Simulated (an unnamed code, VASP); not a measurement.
# Cross-check of InTe (In2Te2 monolayer) between VASP and the unnamed code, part 2 of 2

Aim: how closely do two programs agree when they are given the same cell, functional and k mesh? Of the first pair: The structure shown is the start of the unnamed-code relaxation below; VASP solves that cell, so the two are compared at the walk's first step.

VASP 6.6.1 and the unnamed code.

So far: The starting structure; the unnamed code: relaxation, PBE with D3(BJ); VASP: single point, PBE with D3(BJ), start cell, pair 1.

## 3. VASP: single point, PBE with D3(BJ), start cell, pair 1 (continued)

Level of this step: PBE with D3(BJ); plane waves and PAW (Te, In_d) (VASP).

Numbers of over 12 decimals in the logs are rounded to 6 here.

From OUTCAR (step 3):

```text
ion  position               nearest neighbor table
   1  0.333  0.667  0.436-   3 2.83   3 2.83   3 2.83
   2  0.333  0.667  0.564-   4 2.83   4 2.83   4 2.83
   3  0.000  0.000  0.466-   1 2.83   1 2.83   1 2.83   4 2.84
   4  0.000  0.000  0.534-   2 2.83   2 2.83   2 2.83   3 2.84

  LATTYP: Found a hexagonal cell.
 ALAT       =     4.4148000000
 C/A-ratio  =     9.4226995560

 Subroutine GETGRP returns: Found 12 space group operations
 (whereof 12 operations were pure point group operations)

The static configuration has the point symmetry D_3h.

 Found     19 irreducible k-points:

   k-points           NKPTS =     19   k-points in BZ     NKDIM =     19   number of bands    NBANDS=     25

   dimension x,y,z NGX =    30 NGY =   30 NGZ =  280
   dimension x,y,z NGXF=    60 NGYF=   60 NGZF=  560

   ENCUT  =  400.0 eV  29.40 Ry    5.42 a.u.   7.20  7.20 67.84*2*pi/ulx,y,z

   NELECT =      38.0000    total number of electrons

 k-points in reciprocal lattice and weights: Automatic mesh
   0.00000000  0.00000000  0.00000000       0.007
   0.08333333  0.00000000  0.00000000       0.042
   0.16666667  0.00000000  0.00000000       0.042
   0.25000000 -0.00000000  0.00000000       0.042
   0.33333333  0.00000000  0.00000000       0.042
   0.41666667  0.00000000  0.00000000       0.042
   0.50000000 -0.00000000  0.00000000       0.021
   0.08333333  0.08333333  0.00000000       0.042
   0.16666667  0.08333333  0.00000000       0.083
[...]
0.33333333  0.25000000  0.00000000       0.083
   0.33333333  0.33333333  0.00000000       0.014

 dipolmoment           0.000000      0.000000     -0.000000 electrons x Angstroem

 average (electrostatic) potential at core
       1 -97.1648       2 -97.1648       3-104.2668       4-104.2668

 E-fermi :  -2.7157

 k-point     1 :       0.0000    0.0000    0.0000
  band No.  band energies     occupation
    ...
     15      -4.1805      2.00000
     16      -4.1805      2.00000
     17      -4.0523      2.00000
     18      -4.0523      2.00000
     19      -3.3178      1.99999
     20      -2.3642      0.00177
     21      -1.4766      0.00000
     22       0.1544      0.00000
     23       0.1544      0.00000
     24       1.2212      0.00000
    ...

 k-point     2 :       0.0833    0.0000    0.0000
  band No.  band energies     occupation
    ...
     15      -4.6235      2.00000
     16      -4.4535      2.00000
     17      -4.2755      2.00000
     18      -4.1353      2.00000
     19      -3.2218      1.99992
     20      -1.9469      0.00000
     21      -1.1563      0.00000
     22      -0.0346      0.00000
     23       0.2817      0.00000
     24       1.0350      0.00000
    ...

 k-point     3 :       0.1667    0.0000    0.0000
  band No.  band energies     occupation
    ...
     15      -5.3363      2.00000
     16      -4.9439      2.00000
     17      -4.5096      2.00000
     18      -4.3430      2.00000
     19      -3.2308      1.99993
     20      -1.4267      0.00000
     21      -0.9530      0.00000
     22       0.1033      0.00000
     23       0.5774      0.00000
     24       0.8666      0.00000
    ...

 Edisp (eV)   -0.93216

  Total       0.38865     0.38865     0.92943     0.00000    -0.00000     0.00000
  in kB       0.88680     0.88680     2.12075     0.00000    -0.00000     0.00000
  external pressure =        1.30 kB  Pullay stress =        0.00 kB

  energy-cutoff  :      400.00
  volume of cell :      702.16
      direct lattice vectors                 reciprocal lattice vectors
     4.414800000  0.000000000  0.000000000     0.226510827  0.130776085  0.000000000
    -2.207400000  3.823329000  0.000000000     0.000000000  0.261552171  0.000000000
     0.000000000  0.000000000 41.599334000     0.000000000  0.000000000  0.024038846

 POSITION                                       TOTAL-FORCE (eV/Angst)
 -----------------------------------------------------------------------------------
     -0.00000      2.54889     18.15000         0.000000     -0.000000     -0.597792
     -0.00000      2.54889     23.44933         0.000000      0.000000      0.597792
      0.00000      0.00000     19.37967        -0.000000      0.000000      0.775032
      0.00000      0.00000     22.21967        -0.000000      0.000000     -0.775032
 -----------------------------------------------------------------------------------
    total drift:                                0.000000      0.000001     -0.000000

  FREE ENERGIE OF THE ION-ELECTRON SYSTEM (eV)
  ---------------------------------------------------
  free  energy   TOTEN  =       -13.5975569314 eV

  energy  without entropy=      -13.5975450904  energy(sigma->0) =      -13.59755101

 vacuum level on the upper side and lower side of the slab         1.951         1.951

 total charge
# of ion       s       p       d       tot
------------------------------------------
    1        1.375   2.016   0.020   3.411
    2        1.375   2.016   0.020   3.411
    3        0.883   0.650   9.868  11.400
    4        0.883   0.650   9.868  11.400
--------------------------------------------------
tot          4.515   5.332  19.775  29.622

[... 3 further parts left out ...]
```

## 4. Comparison

Known differences besides the potentials themselves: the unnamed code cuts the interaction across the vacuum, VASP repeats the sheet with a dipole correction (LDIPOL); the data sets hold 58 valence electrons in the unnamed code (on its default PAW (the set named soft_2) files) and 38 in VASP; the cutoff is 420 eV in the unnamed code and 400 eV in VASP. Total energies have different zeros and are not compared.

Forces (eV/Å; atoms numbered as in POSCAR):

```
atom       unnamed x, y, z          VASP x, y, z
 Te1  0.000, 0.000, -0.585  0.000, 0.000, -0.598
 Te2   0.000, 0.000, 0.585   0.000, 0.000, 0.598
 In3   0.000, 0.000, 0.763   0.000, 0.000, 0.775
 In4  0.000, 0.000, -0.763  0.000, 0.000, -0.775
```

The forces differ by 7.2 meV/Å r.m.s., which is 1.8 % of the r.m.s. force of 0.400 eV/Å (both taken over all components). Where the cell holds vacuum, a pressure given here is an average over it and none of the material.

## 5. The unnamed code: relaxation, PBE with D3(BJ)

This run makes the geometry at which the two programs are then compared.

The structure compared here is the end of the unnamed-code relaxation.

This is the run of step 2 again, met here at its other cell.

## 6. VASP: single point, PBE with D3(BJ), relaxed cell, pair 2

The same cell, functional, mesh and smearing now go to VASP, with its own data sets.

INCAR

```
SYSTEM = InTe
PREC = Accurate
ENCUT = 400
EDIFF = 1E-06
NELM = 120
ISMEAR = -1
SIGMA = 0.05
LREAL = .FALSE.
ALGO = Normal
GGA = PE
IVDW = 12
NBANDS = 25
LORBIT = 11
LWAVE = .FALSE.
LCHARG = .FALSE.
ISIF = 2
LDIPOL = .TRUE.
IDIPOL = 3
DIPOL = 0.5 0.5 0.5
LVHAR = .TRUE.
LASPH = .TRUE.
GGA_COMPAT = .FALSE.
EFERMI = MIDGAP
NELMDL = -8
KPAR = 2
```

POSCAR

```
InTe
1.0
    4.3130481202      0.0000000000      0.0000000000
   -2.1565240601      3.7352092398      0.0000000000
    0.0000000000      0.0000000000     41.5993335024
Te In
2 2
Direct
    0.3333333333      0.6666666667      0.4326859666
    0.3333333333      0.6666666667      0.5673140334
    1.0000000000      0.0000000000      0.4664785073
    1.0000000000      0.0000000000      0.5335214927
```

KPOINTS

```
Automatic mesh
0
Gamma
12 12 1
0 0 0
```

The projector-augmented-wave data sets are Te and In_d (PBE family, release 64).

Started as:

```
mpirun -np 2 vasp_std
```

The program printed:

```text
[... set-up lines as in an earlier step ...]
 entering main loop
       N       E                     dE             d eps       ncg     rms          rms(c)
DAV:   1     0.233274989518E+03    0.23327E+03   -0.12601E+04  1254   0.883E+02
DAV:   2     0.800210949154E+01   -0.22527E+03   -0.22204E+03  1130   0.257E+02
DAV:   3    -0.122313249592E+02   -0.20233E+02   -0.20161E+02  1242   0.948E+01
DAV:   4    -0.129285089723E+02   -0.69718E+00   -0.69683E+00  1300   0.212E+01
[...]
DAV:  23    -0.127463842809E+02   -0.41499E-05   -0.40457E-08   798   0.953E-04    0.404E-04
DAV:  24    -0.127463861169E+02   -0.18360E-05   -0.59928E-08   792   0.892E-04    0.461E-04
DAV:  25    -0.127463870960E+02   -0.97909E-06   -0.12304E-08   713   0.387E-04
   1 F= -.13705856E+02 E0= -.13705856E+02  d E =-.197435E-07
```

Parts of OUTCAR (step 6):

```text
 Edisp (eV)   -0.95947

  Total      -0.03047    -0.03047     0.00243     0.00000     0.00000    -0.00000
  in kB      -0.07285    -0.07285     0.00581     0.00000     0.00000    -0.00000
  external pressure =       -0.05 kB  Pullay stress =        0.00 kB

 POSITION                                       TOTAL-FORCE (eV/Angst)
 -----------------------------------------------------------------------------------
     -0.00000      2.49014     17.99945        -0.000000     -0.000000     -0.013538
     -0.00000      2.49014     23.59989         0.000000      0.000000      0.013538
      0.00000      0.00000     19.40519        -0.000000     -0.000000      0.011977
      0.00000      0.00000     22.19414         0.000000      0.000000     -0.011977
 -----------------------------------------------------------------------------------
    total drift:                                0.000001     -0.000000     -0.000000

  FREE ENERGIE OF THE ION-ELECTRON SYSTEM (eV)
  ---------------------------------------------------
  free  energy   TOTEN  =       -13.7058561692 eV

  energy  without entropy=      -13.7058561495  energy(sigma->0) =      -13.70585616

[... 1 part as in an earlier step ...]

[... 2 further parts left out ...]
[key lines of the parts left out:]
E-fermi :  -2.5821
```

## 7. Side by side

What differs besides the data sets and the points named for the pairs above, as far as they apply: the data sets hold 58 valence electrons in the unnamed code (on its default PAW (the set named soft_2) files) and 38 in VASP. Total energies have different zeros and are not compared.

Both answers:

```
              quantity  unnamed  VASP  difference
gap on the k mesh (eV)   1.620  1.595      +0.025
```

The largest component of a force difference here is 14 meV/Å. A gap on the mesh is an upper bound, since the band edges may lie between its points. Where the cell holds vacuum, a pressure given here is an average over it and none of the material.

## 8. Outcome

| Item | Value |
| --- | --- |
| r.m.s. force difference (single point, PBE with D3(BJ), start cell, pair 1) | 1.8 % of the r.m.s. force |
| difference in gap on the k mesh (single point, PBE with D3(BJ), relaxed cell, pair 2) | 0.025 eV |
| r.m.s. force difference (single point, PBE with D3(BJ), relaxed cell, pair 2) | 7.5 meV/Å |

The r.m.s. force difference is 7.5 meV/Å (single point, PBE with D3(BJ), relaxed cell, pair 2), within the 12 meV/Å picked in this series as the mark of a large difference. The data sets hold unlike numbers of valence electrons (58 in the unnamed code and 38 in VASP), so part of the differences may come from the potentials. How closely two codes agree says nothing of how well the functional describes the real material.

[Lines on the potential files, build, host, timing and source positions are cut from VASP's logs without a mark.]

[Logs are printed without paths, hosts, clocks, repeated set-up lines and the standing remarks that a program may print on its own settings, such as how far it seeks lower states.]

[Hosts, paths, dates, database ids (printed as entryN), source tags and the programs' standing remarks are cut or masked in the printed files.]

[VASP runs that did not converge can be left out without a line of their own.]
